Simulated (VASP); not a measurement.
Computed with PBE GGA, VASP's PBE PAW potentials (set 64) (plane waves; VASP 6.6.1).

Input for VASP

KPOINTS:
```
k-points along high-symmetry lines
15
Line-mode
Reciprocal
  0.000000   0.000000   0.000000 ! GAMMA
  0.500000   0.000000   0.500000 ! X

  0.500000   0.000000   0.500000 ! X
  0.625000   0.250000   0.625000 ! U

  0.375000   0.375000   0.750000 ! K
  0.000000   0.000000   0.000000 ! GAMMA

  0.000000   0.000000   0.000000 ! GAMMA
  0.500000   0.500000   0.500000 ! L

  0.500000   0.500000   0.500000 ! L
  0.500000   0.250000   0.750000 ! W

  0.500000   0.250000   0.750000 ! W
  0.500000   0.000000   0.500000 ! X
```

### POSCAR
```
FeAs
2.4930330
  0.0000000000   1.0000001688   1.0000001688
  1.0000001688   0.0000000000   1.0000001688
  1.0000001688   1.0000001688   0.0000000000
Fe As
1 1
Cart
  0.0000000000   0.0000000000   0.0000000000
  1.0000001688   1.0000001688   1.0000001688
```

### INCAR
```
SYSTEM  =  FeAs
PREC  =  Accurate; ENCUT  =  400; LREAL  =  F
LASPH  =  T; ICHARG  =  11
EDIFF  =  1E-7; NELM  =  100; ALGO  =  Normal
LMAXMIX  =  4
ISMEAR  =  0; SIGMA  =  0.05
GGA  =  PE
MAGMOM  =  2.4 -0.0
ISPIN  =  2
LWAVE  =  F; LCHARG  =  F; LORBIT  =  11
```

POTCAR, in this order: Fe As (PBE.64 set). Program: vasp_std. Read from the step before: CHGCAR.

The resulting files:

**OSZICAR**
```
       N       E                     dE             d eps       ncg     rms          rms(c)
DAV:   1     0.486618173085E+02    0.48662E+02   -0.50663E+03  4043   0.951E+02
DAV:   2    -0.917058200765E+01   -0.57832E+02   -0.53926E+02  4087   0.197E+02
DAV:   3    -0.114304346687E+02   -0.22599E+01   -0.21850E+01  4454   0.460E+01
DAV:   4    -0.114601790239E+02   -0.29744E-01   -0.29713E-01  4381   0.504E+00
DAV:   5    -0.114605328626E+02   -0.35384E-03   -0.35382E-03  4465   0.571E-01
DAV:   6    -0.114605393378E+02   -0.64752E-05   -0.64746E-05  4429   0.745E-02
DAV:   7    -0.114605394814E+02   -0.14361E-06   -0.14385E-06  4527   0.110E-02
DAV:   8    -0.114605394842E+02   -0.27875E-08   -0.30771E-08  3104   0.164E-03
   1 F= -.11460539E+02 E0= -.11459726E+02  d E =-.162629E-02  mag=     2.3693
```

**OUTCAR**
```



 magnetization (x)

# of ion       s       p       d       tot
------------------------------------------
    1        0.067   0.029   2.492   2.588
    2        0.018  -0.046   0.001  -0.028
--------------------------------------------------
tot          0.084  -0.017   2.492   2.560
```
(Selected blocks of OUTCAR.)

### OUTCAR
```
 val. band max:        6.1120206170   @ k =   0.3214   0.3214   0.6429

 cond. band min:       6.1296276443   @ k =   0.5000   0.1786   0.6786



 spin component 1

 k-point     1 :       0.0000    0.0000    0.0000
  band No.  band energies     occupation
      1      -7.4692      1.00000
      2       3.3291      1.00000
      3       3.3291      1.00000
      4       3.3291      1.00000
      5       3.5514      1.00000
      6       3.5514      1.00000
      7       7.4939      0.00000
      8       7.4939      0.00000
      9       7.4939      0.00000
     10      12.4741      0.00000
     11      16.3804      0.00000

 k-point     2 :       0.0357    0.0000    0.0357
  band No.  band energies     occupation
      1      -7.4424      1.00000
      2       3.3203      1.00000
      3       3.3258      1.00000
      4       3.3258      1.00000
      5       3.4957      1.00000
      6       3.5550      1.00000
      7       7.4416      0.00000
      8       7.4681      0.00000
      9       7.4681      0.00000
     10      12.6409      0.00000
     11      15.9369      0.00000

 k-point     3 :       0.0714    0.0000    0.0714
  band No.  band energies     occupation
      1      -7.3624      1.00000
      2       3.2943      1.00000
      3       3.3170      1.00000
      4       3.3170      1.00000
      5       3.3333      1.00000
      6       3.5656      1.00000
      7       7.3127      0.00000
      8       7.3908      0.00000
      9       7.3908      0.00000
     10      13.1055      0.00000
     11      15.3648      0.00000

 k-point     4 :       0.1071    0.0000    0.1071
  band No.  band energies     occupation
      1      -7.2309      1.00000
      2       3.0792      1.00000
      3       3.2525      1.00000
      4       3.3057      1.00000
      5       3.3057      1.00000
      6       3.5827      1.00000
      7       7.1612      0.00000
      8       7.2624      0.00000
...
```

The density is held fixed in this step, so its total energy and stress have no physical meaning. The site moments are summed over the k-points of the path, not over a uniform mesh. This ferromagnetic FeAs is a metal: the small spacing between "val. band max" and "cond. band min" comes from the finite number of k-points on the path and is no band gap.

The structure was generated: FeAs was put into the rock salt type (Fm-3m), which need not be its known phase. It was relaxed first, which changed the volume by -22 %.
